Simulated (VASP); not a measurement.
Computed with r2SCAN meta-GGA, VASP's PBE PAW potentials (set 64) (plane waves; VASP).

VASP ran on this input.

File POSCAR:
```
Ag
1
    0.0000000000     1.9646335642     1.9646335642
    1.9646335642     0.0000000000     1.9646335642
    1.9646335642     1.9646335642     0.0000000000
Ag
1
Direct
  0.0000000000   0.0000000000   0.0000000000
```

**KPOINTS**
```
Automatic mesh
0
G
 14 14 14
```

**INCAR**
```
! general
SYSTEM   =  Ag
PREC     =  Accurate
ENCUT    =  480
LREAL    =  .False.
LASPH    =  .True.

! electronic loop
EDIFF    =  1E-7
NELM     =  100
ALGO     =  Normal
LMAXMIX  =  4
LMIXTAU  =  .True.

! smearing
ISMEAR   =  1
SIGMA    =  0.1

! functional
METAGGA  =  R2SCAN

! ions
IBRION   =  2
NSW      =  40   ! most ionic steps
ISIF     =  3   ! ions, shape and volume
EDIFFG   =  -0.01   ! ionic stop
PSTRESS  =  200   ! kbar

! output
LWAVE    =  .False.
LCHARG   =  .False.
```

POTCAR, in this order: Ag (PBE.64 set). Program: vasp_std.

What VASP printed:

OSZICAR:
```
       N       E                     dE             d eps       ncg     rms          rms(c)
DAV:   1     0.219385387923E+02    0.21939E+02   -0.55891E+03  1896   0.108E+03
DAV:   2    -0.242510083045E+02   -0.46190E+02   -0.44594E+02  1938   0.211E+02
DAV:   3    -0.246245047451E+02   -0.37350E+00   -0.37340E+00  2234   0.229E+01
DAV:   4    -0.246256437469E+02   -0.11390E-02   -0.11390E-02  2104   0.108E+00
DAV:   5    -0.246256556303E+02   -0.11883E-04   -0.11883E-04  2090   0.949E-02    0.814E+00
DAV:   6    -0.210251501624E+02    0.36005E+01   -0.72812E+00  1883   0.315E+01    0.544E+00
DAV:   7    -0.212203568896E+02   -0.19521E+00   -0.60311E-01  1878   0.752E+00    0.312E+00
DAV:   8    -0.212171403633E+02    0.32165E-02   -0.58600E-02  1877   0.205E+00    0.134E-01
DAV:   9    -0.212402597474E+02   -0.23119E-01   -0.31935E-02  1899   0.143E+00    0.120E-01
DAV:  10    -0.212398897582E+02    0.36999E-03   -0.86406E-04  1933   0.341E-01    0.668E-02
DAV:  11    -0.212415552811E+02   -0.16655E-02   -0.32819E-03  1890   0.515E-01    0.669E-02
DAV:  12    -0.212414048766E+02    0.15040E-03   -0.11746E-04  1962   0.135E-01    0.370E-02
DAV:  13    -0.212414680828E+02   -0.63206E-04   -0.67138E-05  1930   0.943E-02    0.168E-02
DAV:  14    -0.212415019024E+02   -0.33820E-04   -0.39559E-05  1946   0.518E-02    0.702E-03
DAV:  15    -0.212415038295E+02   -0.19271E-05   -0.51153E-06  1999   0.235E-02    0.564E-04
DAV:  16    -0.212415034229E+02    0.40659E-06   -0.44923E-07  1973   0.657E-03    0.142E-03
DAV:  17    -0.212415037179E+02   -0.29499E-06   -0.15135E-07  1874   0.520E-03    0.376E-04
DAV:  18    -0.212415036238E+02    0.94142E-07   -0.52520E-08   949   0.230E-03
   1 F= -.19348314E+02 E0= -.19348337E+02  d E =-.193483E+02
       N       E                     dE             d eps       ncg     rms          rms(c)
DAV:   1    -0.212445814325E+02   -0.30777E-02   -0.60275E-03  1903   0.982E-01    0.110E-01
DAV:   2    -0.212442655418E+02    0.31589E-03   -0.14075E-03  1897   0.399E-01    0.327E-02
DAV:   3    -0.212442726507E+02   -0.71090E-05   -0.25819E-05  1884   0.545E-02    0.276E-02
DAV:   4    -0.212442705893E+02    0.20614E-05   -0.71317E-05  1876   0.724E-02    0.108E-02
DAV:   5    -0.212442737075E+02   -0.31182E-05   -0.22382E-05  1878   0.465E-02    0.143E-03
DAV:   6    -0.212442760059E+02   -0.22983E-05   -0.61534E-07  1995   0.887E-03    0.900E-04
DAV:   7    -0.212442751059E+02    0.89991E-06   -0.13346E-07  1878   0.489E-03    0.244E-04
DAV:   8    -0.212442756647E+02   -0.55878E-06   -0.14700E-08   943   0.175E-03    0.114E-04
DAV:   9    -0.212442753212E+02    0.34353E-06   -0.40666E-09   942   0.870E-04    0.692E-05
DAV:  10    -0.212442754230E+02   -0.10181E-06   -0.37531E-10   940   0.248E-04    0.150E-05
DAV:  11    -0.212442753925E+02    0.30557E-07   -0.41822E-11   939   0.875E-05
   2 F= -.19348305E+02 E0= -.19348328E+02  d E =0.918700E-05
       N       E                     dE             d eps       ncg     rms          rms(c)
DAV:   1    -0.212424292630E+02    0.18462E-02   -0.31661E-03  1901   0.712E-01    0.795E-02
DAV:   2    -0.212422561835E+02    0.17308E-03   -0.74362E-04  1895   0.290E-01    0.235E-02
DAV:   3    -0.212422695482E+02   -0.13365E-04   -0.13549E-05  1880   0.394E-02    0.199E-02
DAV:   4    -0.212422634009E+02    0.61473E-05   -0.36914E-05  1873   0.520E-02    0.781E-03
DAV:   5    -0.212422722410E+02   -0.88401E-05   -0.11470E-05  1874   0.333E-02    0.105E-03
DAV:   6    -0.212422706869E+02    0.15541E-05   -0.32626E-07  1990   0.648E-03    0.661E-04
DAV:   7    -0.212422714436E+02   -0.75665E-06   -0.64001E-08  1247   0.341E-03    0.186E-04
DAV:   8    -0.212422710628E+02    0.38081E-06   -0.68555E-09   936   0.104E-03    0.974E-05
DAV:   9    -0.212422713206E+02   -0.25784E-06   -0.27372E-09   936   0.705E-04    0.477E-05
DAV:  10    -0.212422712424E+02    0.78182E-07   -0.20247E-10   936   0.187E-04
   3 F= -.19348316E+02 E0= -.19348339E+02  d E =-.173526E-05
```

### OUTCAR
```
------------------------ aborting loop because EDIFF is reached ----------------------------------------
  FORCE on cell =-STRESS in cart. coord.  units (eV):
  Direction    XX          YY          ZZ          XY          YZ          ZX
  --------------------------------------------------------------------------------------
  Total        1.8957304      1.8957304      1.8957304     -0.0000000     -0.0000000      0.0000000
  in kB      200.1874449    200.1874449    200.1874449     -0.0000000     -0.0000000      0.0000000
  external PRESSURE =       0.1874449 kB  Pullay stress =     200.0000000 kB
  volume of cell :       15.17
      direct lattice vectors                 reciprocal lattice vectors
    -0.000000000  1.964898457  1.964898457    -0.254466076  0.254466076  0.254466076
     1.964898457  0.000000000  1.964898457     0.254466076 -0.254466076  0.254466076
     1.964898457  1.964898457 -0.000000000     0.254466076  0.254466076 -0.254466076
 POSITION                                       TOTAL-FORCE (eV/Angst)
 -----------------------------------------------------------------------------------
      0.00000      0.00000     -0.00000        -0.000000      0.000000     -0.000000
 -----------------------------------------------------------------------------------
    total drift:                               -0.000000     -0.000000     -0.000000
  FREE ENERGIE OF THE ION-ELECTRON SYSTEM (eV)
  ---------------------------------------------------
  free  energy   TOTEN  =       -21.2422712424 eV

  energy  without entropy=      -21.2423402191  energy(sigma->0) =      -21.24229423
  enthalpy is  TOTEN    =       -19.3483158596 eV   P V=        1.8939553828

 reached required accuracy - stopping structural energy minimisation
```
(Selected blocks of OUTCAR.)

### CONTCAR
```
Ag
   1.00000000000000
    -0.0000000000000000    1.9648984570973085    1.9648984570973085
     1.9648984570973085    0.0000000000000000    1.9648984570973085
     1.9648984570973085    1.9648984570973085   -0.0000000000000000
  Ag
     1
Direct
     0.0000000000000000    0.0000000000000000    0.0000000000000000
```

### OUTCAR
```
 val. band max:        9.9622882091   @ k =   0.5000   0.2857   0.1429

 cond. band min:      10.1969766578   @ k =   0.5000   0.2143   0.0714


 Fermi energy:        10.1426574996

 k-point     1 :       0.0000    0.0000    0.0000
  band No.  band energies     occupation
      1       1.2549      2.00000
      2       4.5413      2.00000
      3       4.5413      2.00000
      4       4.5413      2.00000
      5       5.8295      2.00000
      6       5.8295      2.00000
      7      27.0497      0.00000
      8      31.5236      0.00000
      9      31.5236      0.00000

 k-point     2 :       0.0714    0.0000    0.0000
  band No.  band energies     occupation
      1       1.4360      2.00000
      2       4.4944      2.00000
      3       4.5953      2.00000
      4       4.5953      2.00000
      5       5.8079      2.00000
      6       5.8079      2.00000
      7      27.1375      0.00000
      8      30.1858      0.00000
      9      31.6526      0.00000

 k-point     3 :       0.1429    0.0000    0.0000
  band No.  band energies     occupation
      1       1.9364      2.00000
      2       4.4123      2.00000
      3       4.7196      2.00000
      4       4.7196      2.00000
      5       5.7821      2.00000
      6       5.7821      2.00000
      7      26.6380      0.00000
      8      28.3802      0.00000
      9      31.9693      0.00000

 k-point     4 :       0.2143    0.0000    0.0000
  band No.  band energies     occupation
      1       2.5425      2.00000
      2       4.5439      2.00000
      3       4.7968      2.00000
      4       4.7968      2.00000
      5       5.8676      2.00000
      6       5.8676      2.00000
      7      24.1330      0.00000
      8      28.0541      0.00000
      9      32.2231      0.00000

 k-point     5 :       0.2857    0.0000    0.0000
  band No.  band energies     occupation
      1       2.8071      2.00000
      2       4.7449      2.00000
      3       4.7449      2.00000
...
```

The crystal is elemental Ag in the fcc structure. It is a metal: the spacing between the printed val. band max and cond. band min comes from the finite k-mesh and isn't a band gap. This run relaxes it under an external pressure of 20 GPa. Symmetry was kept, so distortions that lower it aren't found.
